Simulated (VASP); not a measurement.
# NbSF₃: training a force field on the fly

NbSF₃, molecule in box, 5 atoms in the cell. PBE, machine-learned force field trained on the fly; PAW potentials F, Nb_pv, S (PBE set).

## Input

INCAR.step1:
```
SYSTEM = NbSF3
PREC = Normal ; ENCUT = 400
EDIFF = 1E-5 ; LREAL = .False.
ALGO = Fast ; NELMIN = 4
NELM = 100 ; ISYM = 0
ISMEAR = 0 ; SIGMA = 0.05
LWAVE = .False. ; LCHARG = .False.
IBRION = 0 ; ISIF = 2
TEBEG = 300 ; POTIM = 0.7
RANDOM_SEED = 807631 0 0 ; MDALGO = 1
ANDERSEN_PROB = 0.1 ; NSW = 160
ML_LMLFF = .True. ; ML_MODE = train
ML_CTIFOR = 1E-6 ; ML_WTSIF = 1E-10
ML_NMDINT = 1 ; ML_ICRITERIA = 0
```

INCAR.step2:
```
SYSTEM = NbSF3
PREC = Normal ; ENCUT = 400
EDIFF = 1E-5 ; LREAL = .False.
ALGO = Fast ; NELMIN = 4
NELM = 100 ; ISYM = 0
ISMEAR = 0 ; SIGMA = 0.05
LWAVE = .False. ; LCHARG = .False.
IBRION = 0 ; ISIF = 2
TEBEG = 180 ; POTIM = 0.7
RANDOM_SEED = 431005 0 0 ; MDALGO = 3
LANGEVIN_GAMMA = 10 10 10 ; NSW = 2500
TEEND = 375 ; ML_LMLFF = .True.
ML_MODE = train ; ML_CTIFOR = 0.02
ML_WTSIF = 1E-10 ; ML_NMDINT = 2
```

INCAR.step3:
```
SYSTEM = NbSF3
PREC = Normal ; ENCUT = 400
EDIFF = 1E-5 ; LREAL = .False.
ALGO = Fast ; NELMIN = 4
NELM = 100 ; ISYM = 0
ISMEAR = 0 ; SIGMA = 0.05
LWAVE = .False. ; LCHARG = .False.
ML_LMLFF = .True. ; ML_MODE = refit
```

INCAR.step4:
```
SYSTEM = NbSF3
PREC = Normal ; ENCUT = 400
ISYM = 0 ; ISMEAR = 0
SIGMA = 0.05 ; LWAVE = .False.
LCHARG = .False. ; ML_LMLFF = .True.
ML_MODE = run ; NWRITE = 2
IBRION = -1 ; NSW = 0
```

INCAR.step5:
```
SYSTEM = NbSF3
PREC = Normal ; ENCUT = 400
EDIFF = 1E-5 ; LREAL = .False.
ALGO = Fast ; NELMIN = 4
NELM = 100 ; ISYM = 0
ISMEAR = 0 ; SIGMA = 0.05
LWAVE = .False. ; LCHARG = .False.
```

INCAR.step6:
```
SYSTEM = NbSF3
PREC = Normal ; ENCUT = 400
ISYM = 0 ; ISMEAR = 0
SIGMA = 0.05 ; LWAVE = .False.
LCHARG = .False. ; ML_LMLFF = .True.
ML_MODE = run ; NWRITE = 0
IBRION = 2 ; NSW = 300
EDIFFG = -2E-4 ; ISIF = 2
```

INCAR.step9, as INCAR.step6 but for:
```
- IBRION = 2
- NSW = 300
- EDIFFG = -2E-4
- ISIF = 2
+ IBRION = 5
+ NFREE = 2
+ POTIM = 0.01
+ NSW = 1
```

KPOINTS:
```
k-points
0
Gamma
  1 1 1
```

POSCAR.step1:
```
NbSF3
1.0
    9.0000000000      0.0000000000      0.0000000000
    0.0000000000      9.0000000000      0.0000000000
    0.0000000000      0.0000000000      9.0000000000
F Nb S
3 1 1
Direct
    0.3676166600      0.4416500000      0.6634833300
    0.6464055500      0.3372944400      0.5037500000
    0.3535944500      0.3578388900      0.3365166700
    0.4693166600      0.4395166700      0.4851388900
    0.5188722200      0.6627055600      0.4258055600
```

Commands (each step's output is kept before the next begins):
```
cat potpaw_PBE.64/F/POTCAR potpaw_PBE.64/Nb_pv/POTCAR potpaw_PBE.64/S/POTCAR > POTCAR
cp INCAR.step1 INCAR
cp POSCAR.step1 POSCAR
mpirun -np 4 vasp_gam > vasp.out
cp ML_ABN ../ML_AB
cp CONTCAR POSCAR
cp ../ML_AB ML_AB
cp INCAR.step2 INCAR
mpirun -np 4 vasp_gam > vasp.out
cp ML_ABN ../ML_AB
cp CONTCAR POSCAR
cp ../ML_AB ML_AB
cp INCAR.step3 INCAR
mpirun -np 4 vasp_gam > vasp.out
cp ML_FFN ../ML_FF
cp ../ML_FF ML_FF
rm ML_AB
cp INCAR.step4 INCAR
mpirun -np 4 vasp_gam > vasp.out
cp INCAR.step5 INCAR
mpirun -np 4 vasp_gam > vasp.out
cp INCAR.step6 INCAR
mpirun -np 4 vasp_gam > vasp.out
cp CONTCAR ../POSCAR.min
cp CONTCAR POSCAR
cp INCAR.step5 INCAR
mpirun -np 4 vasp_gam > vasp.out
cp INCAR.step4 INCAR
mpirun -np 4 vasp_gam > vasp.out
cp INCAR.step9 INCAR
mpirun -np 4 vasp_gam > vasp.out
# HESSEMAT: energy, positions and Cartesian Hessian from this step
cp HESSEMAT ../HESSEMAT
```

## Result

- Force error of the fit (eV/Å): 0.052
- Energy error of the fit (eV/atom): 0.0017
- DFT steps: 178

The training runs are MD at 180 to 375 K, 1.9 ps in all.

Between the relaxed minimum and a frame of the training run, the force field gives 0.131 eV and DFT 0.046 eV.

So the force field is off by 0.08 eV there.

ML_LOGFILE.step1:
```
# STATUS This line describes the overall status of each step.
# STATUS
# STATUS nstep ..... MD time step or input structure counter
# STATUS state ..... One-word description of step action
# STATUS             - "accurate"  (1) : Errors are low, force field is used
# STATUS             - "threshold" (2) : Errors exceeded threshold, structure is sampled from ab initio
# STATUS             - "learning"  (3) : Stored configurations are used for training force field
# STATUS             - "critical"  (4) : Errors are high, ab initio sampling and learning is enforced
# STATUS             - "predict"   (5) : Force field is used in prediction mode only, no error checking
# STATUS             - "predfast"  (6) : Prediction mode only, no error checking, no error estimates
# STATUS             - "interval"  (7) : Errors exceeded threshold, but too close to last sampling (ML_NMDINT)
# STATUS is ........ Integer representation of above one-word description (integer in parenthesis)
# STATUS doabin .... Perform ab initio calculation (T/F)
# STATUS iff ....... Force field available (T/F, False after startup hints to possible convergence problems)
[... 34 lines left out ...]
BEEF                  157   3.15781003E-06   2.30231333E-03   1.08314782E-03   1.00000000E-06   6.15266962E-02   3.00746590E-02
BEEF                  158   3.33662132E-06   2.43645944E-03   1.13492258E-03   1.00000000E-06   6.86034813E-02   3.22955087E-02
BEEF                  159   3.52280877E-06   2.59325762E-03   1.20369236E-03   1.00000000E-06   6.85117538E-02   3.29268934E-02
BEEF                  160   3.71308338E-06   2.76305311E-03   1.26456968E-03   1.00000000E-06   6.87272306E-02   3.25139917E-02
ERR                   157   4.56059817E-05   8.14069789E-03   5.64954139E+00
ERR                   158   4.51270190E-05   8.10922310E-03   5.63077711E+00
ERR                   159   4.44992137E-05   8.10431691E-03   5.59941344E+00
ERR                   160   4.40729162E-05   8.10682438E-03   5.59659404E+00
```

ML_LOGFILE.step2:
```
# STATUS This line describes the overall status of each step.
# STATUS
# STATUS nstep ..... MD time step or input structure counter
# STATUS state ..... One-word description of step action
# STATUS             - "accurate"  (1) : Errors are low, force field is used
# STATUS             - "threshold" (2) : Errors exceeded threshold, structure is sampled from ab initio
# STATUS             - "learning"  (3) : Stored configurations are used for training force field
# STATUS             - "critical"  (4) : Errors are high, ab initio sampling and learning is enforced
# STATUS             - "predict"   (5) : Force field is used in prediction mode only, no error checking
# STATUS             - "predfast"  (6) : Prediction mode only, no error checking, no error estimates
# STATUS             - "interval"  (7) : Errors exceeded threshold, but too close to last sampling (ML_NMDINT)
# STATUS is ........ Integer representation of above one-word description (integer in parenthesis)
# STATUS doabin .... Perform ab initio calculation (T/F)
# STATUS iff ....... Force field available (T/F, False after startup hints to possible convergence problems)
[... 34 lines left out ...]
BEEF                 2497   3.25911586E-05   5.01716297E-03   2.66619371E-03   2.00000000E-02   3.49612047E-02   2.49665772E-02
BEEF                 2498   3.21361594E-05   4.95712495E-03   2.63143561E-03   2.00000000E-02   3.47422933E-02   2.47100154E-02
BEEF                 2499   3.17663385E-05   4.90533793E-03   2.60202693E-03   2.00000000E-02   3.46145620E-02   2.44979220E-02
BEEF                 2500   3.34207494E-05   5.00147435E-03   2.67332660E-03   2.00000000E-02   3.55238413E-02   2.57367385E-02
ERR                   954   3.97314386E-05   7.57765633E-03   5.69739411E+00
ERR                  1047   5.38768861E-05   8.18126301E-03   5.61355315E+00
ERR                  1183   5.12828275E-05   7.73762343E-03   5.64516449E+00
ERR                  2500   5.87273466E-05   8.21472255E-03   5.66273543E+00
```

ML_LOGFILE.step3:
```
# STATUS This line describes the overall status of each step.
# STATUS
# STATUS nstep ..... MD time step or input structure counter
# STATUS state ..... One-word description of step action
# STATUS             - "accurate"  (1) : Errors are low, force field is used
# STATUS             - "threshold" (2) : Errors exceeded threshold, structure is sampled from ab initio
# STATUS             - "learning"  (3) : Stored configurations are used for training force field
# STATUS             - "critical"  (4) : Errors are high, ab initio sampling and learning is enforced
# STATUS             - "predict"   (5) : Force field is used in prediction mode only, no error checking
# STATUS             - "predfast"  (6) : Prediction mode only, no error checking, no error estimates
# STATUS             - "interval"  (7) : Errors exceeded threshold, but too close to last sampling (ML_NMDINT)
# STATUS is ........ Integer representation of above one-word description (integer in parenthesis)
# STATUS doabin .... Perform ab initio calculation (T/F)
# STATUS iff ....... Force field available (T/F, False after startup hints to possible convergence problems)
[... 20 lines left out ...]
# BEEF bee_ave_stress ... Bayesian error estimate of stresses (average) (kB)
# BEEF              nstep       bee_energy    bee_max_force    bee_ave_force        threshold   bee_max_stress   bee_ave_stress
# BEEF                  2                3                4                5                6                7                8
# SPRSC This line shows the results of sparsification regarding the number
# SPRSC of reference structures and local reference configurations.
# SPRSC
STATUS                  0  learning  3      T      F         0         0
STATUS                  1  accurate  1      F      T         1         1
SPRSC                   0       176       176 F         57        57 Nb        26        26 S         23        23
ERR                     0   1.73303599E-03   5.22077426E-02   2.56300591E-01
```

Limits: the refit leaves out ML_WTSIF, which the training sets, so it also fits the stress of the vacuum and its force errors grow; set it there too.

VASP 6.6.1 took 194 s on 4 cores (Intel Xeon 6975P-C (Granite Rapids)), a shared host.
